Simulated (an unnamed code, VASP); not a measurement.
# Cross-check of Cs4Cd3PbCl12 between VASP and the unnamed code, part 3 of 3

One calculation is typed for both programs; each brings its own data sets. How far apart do they land? The cell is generated by rule, not measured, and may not be a known phase. The two relaxations start from unlike cells of this crystal (the structure described is the unnamed code's start), so only their ends are compared.

VASP 6.6.1 and the unnamed code.

So far: The structure; the unnamed code: relaxation of cell and atoms, LDA, pair 1; VASP: relaxation of cell and atoms, LDA, pair 1; Comparison.

## 5. VASP: relaxation of cell and atoms, LDA, pair 2

Level of this step: LDA; plane waves and PAW (Cs_sv, Cd, Pb_d, Cl); invented cell (VASP).

The relaxed volume is the usual yardstick between codes: in a stiff, nearly cubic crystal its relative difference is about their pressure difference at one cell divided by the bulk modulus.

Contents of INCAR:

```
SYSTEM = Cs2CdPbCl6
PREC = Accurate
ENCUT = 500
EDIFF = 1E-07
NELM = 120
ISMEAR = -1
SIGMA = 0.02
LREAL = .FALSE.
ALGO = Normal
GGA = PW92
NBANDS = 106
LORBIT = 11
LWAVE = .FALSE.
LCHARG = .FALSE.
ISIF = 3
IBRION = 2
NSW = 80
EDIFFG = -0.005
LASPH = .TRUE.
GGA_COMPAT = .FALSE.
NELMIN = 4
EFERMI = MIDGAP
KPAR = 4
```

Contents of POSCAR:

```
Cs2CdPbCl6
1.0
   -5.2922190703      5.3907426164      5.2922190703
    5.2922190703     -5.3907426164      5.2922190703
    5.2922190703      5.3907426164     -5.2922190703
Cs Cd Pb Cl
4 2 2 12
Direct
    0.0000000000      0.0000000000      0.0000000000
    0.5000000000      0.5000000000      0.0000000000
    0.5000000000      0.0000000000      0.5000000000
    0.0000000000      0.5000000000      0.5000000000
    0.5000000000      0.5000000000      0.5000000000
    0.0000000000      0.5000000000      0.0000000000
    0.0000000000      0.0000000000      0.5000000000
    0.5000000000      0.0000000000      0.0000000000
    0.2610182338      0.2610182338      0.5000000000
    0.7389817662      0.7389817662      0.5000000000
    0.7610182338      0.2610182338      0.0000000000
    0.2389817662      0.7389817662      0.0000000000
    0.5000000000      0.2610182338      0.2610182338
    0.0000000000      0.7389817662      0.2389817662
    0.0000000000      0.2610182338      0.7610182338
    0.5000000000      0.7389817662      0.7389817662
    0.2500000000      0.5000000000      0.2500000000
    0.7500000000      0.0000000000      0.2500000000
    0.7500000000      0.5000000000      0.7500000000
    0.2500000000      0.0000000000      0.7500000000
```

Contents of KPOINTS:

```
Automatic mesh
0
Gamma
2 2 2
0 0 0
```

PAW data sets: Cs_sv, Cd, Pb_d and Cl (LDA family, release 64).

Run with:

```
$ mpirun -np 4 vasp_std
```

Numbers of over 12 decimals in the logs are rounded to 6 here.

Log:

```text
[banner, memory and clock lines left out]
running    4 mpi-ranks, on    1 nodes
[...]
[... a notice as in an earlier step ...]

 [... a notice as in an earlier step ...]

 LDA part: xc-table for (Slater(with rela. corr.)+PW92), standard interpolation
 POSCAR, INCAR and KPOINTS ok, starting setup
[...]
entering main loop
       N       E                     dE             d eps       ncg     rms          rms(c)
DAV:   1     0.151449366989E+04    0.15145E+04   -0.75174E+04   848   0.144E+03
DAV:   2     0.151551984140E+03   -0.13629E+04   -0.12869E+04   976   0.338E+02
DAV:   3    -0.662888921263E+02   -0.21784E+03   -0.21598E+03  1128   0.153E+02
DAV:   4    -0.752880347957E+02   -0.89991E+01   -0.89647E+01  1040   0.374E+01
[...]
DAV:  16    -0.724104376797E+02    0.32960E-06   -0.19461E-06   968   0.396E-03    0.718E-03
DAV:  17    -0.724104373993E+02    0.28041E-06   -0.87528E-07   856   0.572E-03    0.179E-03
DAV:  18    -0.724104373867E+02    0.12631E-07   -0.21377E-07   712   0.156E-03
   1 F= -.72410437E+02 E0= -.72410437E+02  d E =-.724104E+02
[...]
N       E                     dE             d eps       ncg     rms          rms(c)
DAV:   1    -0.724112041925E+02   -0.76679E-03   -0.20029E-02  1088   0.671E-01    0.169E-01
DAV:   2    -0.724106007232E+02    0.60347E-03   -0.14289E-03  1088   0.209E-01    0.667E-02
DAV:   3    -0.724104999492E+02    0.10077E-03   -0.29072E-04  1136   0.742E-02    0.419E-02
DAV:   4    -0.724104874632E+02    0.12486E-04   -0.28039E-05  1248   0.266E-02    0.109E-02
DAV:   5    -0.724104859588E+02    0.15044E-05   -0.58352E-06  1184   0.104E-02    0.385E-03
DAV:   6    -0.724104859423E+02    0.16533E-07   -0.65326E-07   912   0.405E-03
   2 F= -.72410486E+02 E0= -.72410486E+02  d E =-.485556E-04
 trial-energy change:   -0.000049  1 .order   -0.000057   -0.000099   -0.000016
 step:   1.1873(harm=  1.1873)  dis= 0.00003  next Energy=   -72.410496 (dE=-0.585E-04)
 reached required accuracy - stopping structural energy minimisation
```

Hardware: 4 MPI ranks of Intel Xeon 6975P-C (Granite Rapids), shared host.

OUTCAR, selected parts (step 5):

```text
  Total       -0.0233714      0.0348750     -0.0233714      0.0000000      0.0000000      0.0000000
  in kB       -0.0620462      0.0925861     -0.0620462      0.0000000      0.0000000      0.0000000
  external PRESSURE =      -0.0105021 kB  Pullay stress =       0.0000000 kB

 POSITION                                       TOTAL-FORCE (eV/Angst)
 -----------------------------------------------------------------------------------
      0.00000      0.00000     -0.00000        -0.000000      0.000000     -0.000000
      0.00000      0.00000      5.29040        -0.000000      0.000000     -0.000000
      0.00000      5.39067      0.00000         0.000000      0.000000     -0.000000
      5.29040      0.00000      0.00000        -0.000000      0.000000     -0.000000
      2.64520      2.69534      2.64520         0.000000      0.000000     -0.000000
      2.64520     -2.69534      2.64520        -0.000000      0.000000     -0.000000
      7.93559     -2.69534      2.64520        -0.000000      0.000000     -0.000000
     -2.64520      2.69534      2.64520         0.000000      0.000000     -0.000000
      2.64520      2.69534      0.11660        -0.000000     -0.000000     -0.000499
      2.64520      2.69534      5.17379         0.000000      0.000000      0.000499
      2.64520      8.08601      0.11660        -0.000000     -0.000000     -0.000499
      7.93559      2.69534     -0.11660        -0.000000      0.000000      0.000499
      0.11660      2.69534      2.64520        -0.000499     -0.000000     -0.000000
     -0.11660      2.69534      7.93559         0.000499      0.000000     -0.000000
[...]
-----------------------------------------------------------------------------------
    total drift:                               -0.000000      0.000000     -0.000000

  FREE ENERGIE OF THE ION-ELECTRON SYSTEM (eV)
  ---------------------------------------------------
  free  energy   TOTEN  =       -72.4104859423 eV

  energy  without entropy=      -72.4104859423  energy(sigma->0) =      -72.41048594

[... 1 part as in an earlier step ...]

[... 3 further parts left out ...]
[key lines of the parts left out:]
E-fermi :   2.4845
```

## 6. The unnamed code: relaxation of cell and atoms, LDA, pair 2

Its own start cell and the same functional (in two slightly different forms), mesh and smearing now go to the unnamed code, which takes its cutoff from its data sets.

The two relaxations start from unlike cells of this crystal, so only their ends are compared.

Contents of input.yaml:

```yaml
crystal:
  lattice:
    - [-5.6016001259, 5.6016001259, 5.6016001259]
    - [5.6016001259, -5.6016001259, 5.6016001259]
    - [5.6016001259, 5.6016001259, -5.6016001259]
  atoms:
    - { symbol: Cs, position: [0.0, 0.0, 0.0] }
    - { symbol: Cs, position: [0.5, 0.5, 0.0] }
    - { symbol: Cs, position: [0.5, 0.0, 0.5] }
    - { symbol: Cs, position: [0.0, 0.5, 0.5] }
    - { symbol: Cd, position: [0.5, 0.5, 0.5] }
    - { symbol: Pb, position: [0.0, 0.0, 0.5] }
    - { symbol: Cd, position: [0.0, 0.5, 0.0] }
    - { symbol: Pb, position: [0.5, 0.0, 0.0] }
    - { symbol: Cl, position: [0.25, 0.25, 0.5] }
    - { symbol: Cl, position: [0.75, 0.75, 0.5] }
    - { symbol: Cl, position: [0.75, 0.25, 0.0] }
    - { symbol: Cl, position: [0.25, 0.75, 0.0] }
    - { symbol: Cl, position: [0.5, 0.25, 0.25] }
    - { symbol: Cl, position: [0.0, 0.75, 0.25] }
    - { symbol: Cl, position: [0.0, 0.25, 0.75] }
    - { symbol: Cl, position: [0.5, 0.75, 0.75] }
    - { symbol: Cl, position: [0.25, 0.5, 0.25] }
    - { symbol: Cl, position: [0.75, 0.0, 0.25] }
    - { symbol: Cl, position: [0.75, 0.5, 0.75] }
    - { symbol: Cl, position: [0.25, 0.0, 0.75] }
kpoints:
  mp_grid: { grid: [2, 2, 2] }
hamiltonian:
  xc: lda
  pseudopotentials: { kind: paw, paw: { folder: soft_1 }, xc_functional: pbe }
scf:
  occupations: { method: fermi_dirac, width: 0.02 }
relax:
  f_tol: 0.02
  max_steps: 100
  cell: {}
```

Run with:

```
$ dft run input.yaml --threads 4 --pin off --max-ram 17510MiB --backend cpu --events-out ev --progress --plain --runs-dir out
```

Log:

```text
[...]
Crystal: 20 atoms, lattice volume = 703.066 Å³
Basis set: ecut = 420 eV, 13811 PW (Γ)
Bands: 114, of which v1, the nominal top of the filled ones, is band 94 counted from 1 (93 counted from 0)
Symmetry: 32 space group operations
[...]
k-points: 4 of 8
[...]
- { symbol: Cl, position: [0.5, 0.261458, 0.261458] }
    - { symbol: Cl, position: [5.551115123125783e-17, 0.738542, 0.238542] }
    - { symbol: Cl, position: [-5.551115123125783e-17, 0.261458, 0.761458] }
    - { symbol: Cl, position: [0.5, 0.738542, 0.738542] }
    - { symbol: Cl, position: [0.250000, 0.5, 0.25] }
    - { symbol: Cl, position: [0.75, 0.0, 0.250000] }
    - { symbol: Cl, position: [0.75, 0.5, 0.75] }
    - { symbol: Cl, position: [0.250000, 0.0, 0.75] }
[key lines of the parts left out:]
SCF converged after 6 iterations
Free energy (F): -74022.522972 eV
Fermi energy:    5.572702 eV
P = ⅓ Tr σ = -0.0176 GPa (-0.176 kbar)
```

Wall time 31 s (4 threads of Arm Neoverse V1, shared host); peak memory 1.7 GiB.

## 7. Side by side

What differs besides the data sets and the points named for the pairs above, as far as they apply: the data sets hold 188 valence electrons in the unnamed code (on its PAW soft_1 files) and 172 in VASP. Total energies have different zeros and are not compared.

The two programs side by side:

```csv
quantity,unnamed code,VASP,difference
volume (Å³),602.32,603.50,-0.20 %
"edge a after relaxation, in the typed setting (Å)",9.216,9.222,-0.06 %
```

## 8. What came out

| Item | Value |
| --- | --- |
| difference in volume (relaxation of cell and atoms, LDA, pair 1) | -0.40 % |
| difference in volume (relaxation of cell and atoms, LDA, pair 2) | -0.20 % |

**Reading.** The difference in volume is -0.40 % (relaxation of cell and atoms, LDA, pair 1), within the 1.2 % picked in this series as the mark of a large difference, as far as the stopping tolerances let one tell. The data sets hold unlike numbers of valence electrons (194 in the unnamed code and 170 in VASP and 188 in the unnamed code and 172 in VASP), so part of the differences may come from the potentials. 1 further pair of this series is not shown here. How closely two codes agree says nothing of how well the functional describes the real material.

[Lines on the potential files, build, host, timing and source positions are cut from VASP's logs without a mark.]

[Logs are printed without paths, hosts, clocks, repeated set-up lines and the standing remarks that a program may print on its own settings, such as how far it seeks lower states.]

[Hosts, paths, dates, database ids (printed as entryN), source tags and the programs' standing remarks are cut or masked in the printed files.]

[VASP runs that did not converge can be left out without a line of their own.]
